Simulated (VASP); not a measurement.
Computed with PBE GGA, VASP's PBE PAW potentials (set 64) (plane waves; VASP).

VASP input:

File KPOINTS:
```
Automatic mesh
0
Monkhorst-Pack
7 7 7
0 0 0
```

INCAR:
```
SYSTEM=MnSb
PREC=Accurate; ENCUT=400; LREAL=.False.
LASPH=.True.
EDIFF=1E-6; NELM=100; ALGO=Normal
LMAXMIX=4
ISMEAR=1; SIGMA=0.1
GGA=PE
MAGMOM=0.0 4.0
ISPIN=2
ISIF=2
LWAVE=.False.; LCHARG=.False.; LORBIT=10
```

### POSCAR
```
MnSb
1.0
  0.0000000000   3.1003300000   3.1003300000
  3.1003300000   0.0000000000   3.1003300000
  3.1003300000   3.1003300000   0.0000000000
Sb Mn
1 1
Cartesian
  1.5501650000   1.5501650000   1.5501650000
  0.0000000000   0.0000000000   0.0000000000
```

POTCAR, in this order: Sb Mn_pv (PBE.64 set). Program: vasp_std.

Output

### OSZICAR
```
       N       E                     dE             d eps       ncg     rms          rms(c)
DAV:   1     0.746283935361E+02    0.74628E+02   -0.89764E+03  1480   0.909E+02
DAV:   2    -0.107952822467E+02   -0.85424E+02   -0.81034E+02  1319   0.231E+02
DAV:   3    -0.134942456628E+02   -0.26990E+01   -0.26862E+01  1473   0.487E+01
DAV:   4    -0.135323975765E+02   -0.38152E-01   -0.38150E-01  1417   0.579E+00
DAV:   5    -0.135337038597E+02   -0.13063E-02   -0.13063E-02  1537   0.108E+00    0.101E+01
DAV:   6    -0.144175473915E+02   -0.88384E+00   -0.15806E+01  1200   0.509E+01    0.201E+01
DAV:   7    -0.122005308318E+02    0.22170E+01   -0.84062E+00  1221   0.387E+01    0.668E+00
DAV:   8    -0.122839508250E+02   -0.83420E-01   -0.34042E-01  1256   0.519E+00    0.327E+00
DAV:   9    -0.122667473951E+02    0.17203E-01   -0.25329E-01  1298   0.556E+00    0.120E+00
DAV:  10    -0.122713126391E+02   -0.45652E-02   -0.32756E-02  1389   0.111E+00    0.100E+00
DAV:  11    -0.122729045226E+02   -0.15919E-02   -0.19378E-03  1354   0.492E-01    0.636E-01
DAV:  12    -0.122735947269E+02   -0.69020E-03   -0.26505E-03  1305   0.578E-01    0.214E-01
DAV:  13    -0.122736732058E+02   -0.78479E-04   -0.12387E-03  1368   0.336E-01    0.454E-02
DAV:  14    -0.122736839563E+02   -0.10751E-04   -0.10595E-04  1417   0.689E-02    0.470E-02
DAV:  15    -0.122736853749E+02   -0.14186E-05   -0.72622E-06  1361   0.259E-02    0.250E-02
DAV:  16    -0.122736875670E+02   -0.21921E-05   -0.48669E-06  1361   0.210E-02    0.754E-03
DAV:  17    -0.122736877972E+02   -0.23023E-06   -0.90119E-07   712   0.885E-03
   1 F= -.12273688E+02 E0= -.12273376E+02  d E =-.934749E-03  mag=     4.0000
```

### OUTCAR
```
------------------------ aborting loop because EDIFF is reached ----------------------------------------
  FORCE on cell =-STRESS in cart. coord.  units (eV):
  Direction    XX          YY          ZZ          XY          YZ          ZX
  --------------------------------------------------------------------------------------
  Total       -0.2311247     -0.2311247     -0.2311247      0.0000000      0.0000000      0.0000000
  in kB       -6.2130269     -6.2130269     -6.2130269      0.0000000      0.0000000      0.0000000
  external PRESSURE =      -6.2130269 kB  Pullay stress =       0.0000000 kB
  volume of cell :       59.60
      direct lattice vectors                 reciprocal lattice vectors
     0.000000000  3.100330000  3.100330000    -0.161273155  0.161273155  0.161273155
     3.100330000  0.000000000  3.100330000     0.161273155 -0.161273155  0.161273155
     3.100330000  3.100330000  0.000000000     0.161273155  0.161273155 -0.161273155
 POSITION                                       TOTAL-FORCE (eV/Angst)
 -----------------------------------------------------------------------------------
      1.55017      1.55017      1.55017         0.000000     -0.000000      0.000000
      0.00000      0.00000      0.00000        -0.000000      0.000000     -0.000000
 -----------------------------------------------------------------------------------
    total drift:                               -0.000000     -0.000000     -0.000000
  FREE ENERGIE OF THE ION-ELECTRON SYSTEM (eV)
  ---------------------------------------------------
  free  energy   TOTEN  =       -12.2736877972 eV

  energy  without entropy=      -12.2727530478  energy(sigma->0) =      -12.27337621

 total charge

# of ion       s       p       d       tot
------------------------------------------
    1        1.142   1.330   0.022   2.494
    2        0.317   6.187   4.922  11.426
--------------------------------------------------
tot          1.459   7.517   4.944  13.920

 magnetization (x)

# of ion       s       p       d       tot
------------------------------------------
    1        0.002  -0.186   0.013  -0.172
    2        0.062   0.038   3.800   3.900
--------------------------------------------------
tot          0.064  -0.149   3.813   3.729
```
(Selected blocks of OUTCAR.)

OUTCAR:
```
 val. band max:        4.1351182455   @ k =  -0.4286   0.2857   0.0000

 cond. band min:       4.2210132297   @ k =  -0.4286   0.2857   0.1429


 Fermi energy:         4.1678131194

 spin component 1

 k-point     1 :       0.0000    0.0000    0.0000
  band No.  band energies     occupation
      1     -46.1796      1.00000
      2     -46.1796      1.00000
      3     -46.1796      1.00000
      4      -5.7042      1.00000
      5       0.7397      1.00000
      6       0.7397      1.00000
      7       0.7397      1.00000
      8       1.3423      1.00000
      9       1.3423      1.00000
     10       6.4876      0.00000
     11       6.4876      0.00000
     12       6.4876      0.00000
     13       7.3164      0.00000
     14       9.3990      0.00000
     15       9.3990      0.00000

 k-point     2 :       0.1429    0.0000    0.0000
  band No.  band energies     occupation
      1     -46.1798      1.00000
      2     -46.1797      1.00000
      3     -46.1797      1.00000
      4      -5.5445      1.00000
      5       0.6549      1.00000
      6       0.7727      1.00000
      7       0.7727      1.00000
      8       1.3377      1.00000
      9       1.3377      1.00000
     10       4.8140     -0.00000
     11       6.1492     -0.00000
     12       6.1492     -0.00000
     13       7.9965      0.00000
     14       9.7979      0.00000
     15       9.7979      0.00000

 k-point     3 :       0.2857    0.0000    0.0000
  band No.  band energies     occupation
      1     -46.1805      1.00000
      2     -46.1799      1.00000
      3     -46.1799      1.00000
      4      -5.1317      1.00000
      5       0.4494      1.00000
      6       0.8296      1.00000
      7       0.8296      1.00000
      8       1.3547      1.00000
      9       1.3547      1.00000
     10       2.9413      1.00000
     11       5.5756     -0.00000
     12       5.5756     -0.00000
     13       7.8887      0.00000
...
```

The moments were started parallel, and other spin orders were not tried in this run. Unless said otherwise, spin-orbit coupling is left out, though it shifts the bands of the heavy elements here.

The structure was generated: MnSb was put into the zincblende type (F-43m), which need not be its known phase. The cell was not relaxed at this level. The run is one of a series of settings (KPOINTS 7×7×7 Monkhorst-Pack mesh against the base run), some of them coarse on purpose.
